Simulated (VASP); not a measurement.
All values below come from RPBE GGA, VASP's PBE PAW potentials (set 64) (plane waves; VASP). For the first row: Settings: 520 eV cut-off, 6×6×6 Γ-centred mesh, Gaussian smearing of 0.050 eV, potentials Pb_d F.

```json
[
 {"system": "PbF$_{2}$ (fluorite)", "energy (eV/atom)": "-4.5172"},
 {"system": "Pb atom", "energy (eV/atom)": "-0.6734"},
 {"system": "F atom", "energy (eV/atom)": "-0.7426"}
]
```

Atoms are spin-polarised in a large box without symmetry, with the spin fixed by Hund's rule, and may not be in the lowest state of each functional; no zero-point energy is added.  Spin-orbit coupling is left out, which shifts such energies by up to tenths of an eV for the heavy elements here.

What is the cohesive energy per atom of PbF₂?

The references average (1×(-0.6734) + 2×(-0.7426))/3 = -0.7195 eV, so the cohesive energy is -0.7195 − (-4.5172) = 3.798 eV/atom.
